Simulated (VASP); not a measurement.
A convergence study with VASP on AlN (wurtzite): a few settings are varied, all else stays as given below, so the limit is that of these other settings.

```xyz
4
Lattice="1.5550 -2.6933 0.0000 1.5550 2.6933 0.0000 0.0000 0.0000 4.9800" Properties=species:S:1:pos:R:3 pbc="T T T"
Al     1.5550    -0.8978     2.4900
Al     1.5550     0.8978     0.0000
N      1.5550    -0.8978     4.3924
N      1.5550     0.8978     1.9024
```

Level of theory: LDA (Ceperley-Alder, Perdew-Zunger), VASP's LDA PAW potentials (set 64) (plane waves; VASP 6.6.1). The last row used: 700 eV cut-off, 15×15×8 Γ-centred mesh, second-order Methfessel-Paxton smearing of 0.40 eV, potentials Al N.

```json
[
 {"setting": "ISMEAR = -1, SIGMA = 0.01, 4×4×2 mesh", "E (eV/atom)": "-8.2016", "pressure (GPa)": "-3.92", "irreducible k-points": "8"},
 {"setting": "ISMEAR = -1, SIGMA = 0.1, 4×4×2 mesh", "E (eV/atom)": "-8.2016", "pressure (GPa)": "-3.92", "irreducible k-points": "8"},
 {"setting": "ISMEAR = 0, SIGMA = 0.01, 4×4×2 mesh", "E (eV/atom)": "-8.2016", "pressure (GPa)": "-3.92", "irreducible k-points": "8"},
 {"setting": "ISMEAR = 0, SIGMA = 0.2, 4×4×2 mesh", "E (eV/atom)": "-8.2016", "pressure (GPa)": "-3.92", "irreducible k-points": "8"},
 {"setting": "ISMEAR = 1, SIGMA = 0.05, 4×4×2 mesh", "E (eV/atom)": "-8.2016", "pressure (GPa)": "-3.92", "irreducible k-points": "8"},
 {"setting": "ISMEAR = 1, SIGMA = 0.2, 4×4×2 mesh", "E (eV/atom)": "-8.2016", "pressure (GPa)": "-3.92", "irreducible k-points": "8"},
 {"setting": "ISMEAR = 2, SIGMA = 0.05, 4×4×2 mesh", "E (eV/atom)": "-8.2016", "pressure (GPa)": "-3.92", "irreducible k-points": "8"},
 {"setting": "ISMEAR = 2, SIGMA = 0.2, 4×4×2 mesh", "E (eV/atom)": "?", "pressure (GPa)": "-3.92", "irreducible k-points": "8"},
 {"setting": "ISMEAR = -1, SIGMA = 0.01, 9×9×5 mesh", "E (eV/atom)": "-8.2098", "pressure (GPa)": "-3.86", "irreducible k-points": "36"},
 {"setting": "ISMEAR = -1, SIGMA = 0.2, 9×9×5 mesh", "E (eV/atom)": "-8.2098", "pressure (GPa)": "-3.86", "irreducible k-points": "36"},
 {"setting": "ISMEAR = 0, SIGMA = 0.01, 9×9×5 mesh", "E (eV/atom)": "-8.2098", "pressure (GPa)": "-3.86", "irreducible k-points": "36"},
 {"setting": "ISMEAR = 0, SIGMA = 0.4, 9×9×5 mesh", "E (eV/atom)": "-8.2098", "pressure (GPa)": "-3.86", "irreducible k-points": "36"},
 {"setting": "ISMEAR = 1, SIGMA = 0.05, 9×9×5 mesh", "E (eV/atom)": "-8.2098", "pressure (GPa)": "-3.86", "irreducible k-points": "36"},
 {"setting": "ISMEAR = 1, SIGMA = 0.4, 9×9×5 mesh", "E (eV/atom)": "?", "pressure (GPa)": "-3.89", "irreducible k-points": "36"},
 {"setting": "ISMEAR = 2, SIGMA = 0.05, 9×9×5 mesh", "E (eV/atom)": "-8.2098", "pressure (GPa)": "-3.86", "irreducible k-points": "36"},
 {"setting": "ISMEAR = 2, SIGMA = 0.4, 9×9×5 mesh", "E (eV/atom)": "-8.2098", "pressure (GPa)": "-3.87", "irreducible k-points": "36"},
 {"setting": "ISMEAR = -1, SIGMA = 0.05, 15×15×8 mesh", "E (eV/atom)": "-8.2098", "pressure (GPa)": "-3.86", "irreducible k-points": "135"},
 {"setting": "ISMEAR = -1, SIGMA = 0.2, 15×15×8 mesh", "E (eV/atom)": "-8.2098", "pressure (GPa)": "-3.86", "irreducible k-points": "135"},
 {"setting": "ISMEAR = 0, SIGMA = 0.1, 15×15×8 mesh", "E (eV/atom)": "-8.2098", "pressure (GPa)": "-3.86", "irreducible k-points": "135"},
 {"setting": "ISMEAR = 0, SIGMA = 0.4, 15×15×8 mesh", "E (eV/atom)": "-8.2098", "pressure (GPa)": "-3.86", "irreducible k-points": "135"},
 {"setting": "ISMEAR = 1, SIGMA = 0.1, 15×15×8 mesh", "E (eV/atom)": "-8.2098", "pressure (GPa)": "-3.86", "irreducible k-points": "135"},
 {"setting": "ISMEAR = 1, SIGMA = 0.4, 15×15×8 mesh", "E (eV/atom)": "-8.2099", "pressure (GPa)": "-3.89", "irreducible k-points": "135"},
 {"setting": "ISMEAR = 2, SIGMA = 0.1, 15×15×8 mesh", "E (eV/atom)": "-8.2098", "pressure (GPa)": "-3.86", "irreducible k-points": "135"},
 {"setting": "ISMEAR = 2, SIGMA = 0.4, 15×15×8 mesh", "E (eV/atom)": "-8.2097", "pressure (GPa)": "-3.87", "irreducible k-points": "135"}
]
```

Problem. Fill in the missing entries.

Solution. 
- ISMEAR = 2, SIGMA = 0.2, 4×4×2 mesh, E (eV/atom): -8.2015
- ISMEAR = 1, SIGMA = 0.4, 9×9×5 mesh, E (eV/atom): -8.2100

Left out are rungs that failed or repeat a setting and relaxations that didn't move; long series are thinned to 24 rows.

The compound is AlN in the wurtzite structure. The cell was not relaxed at this level.
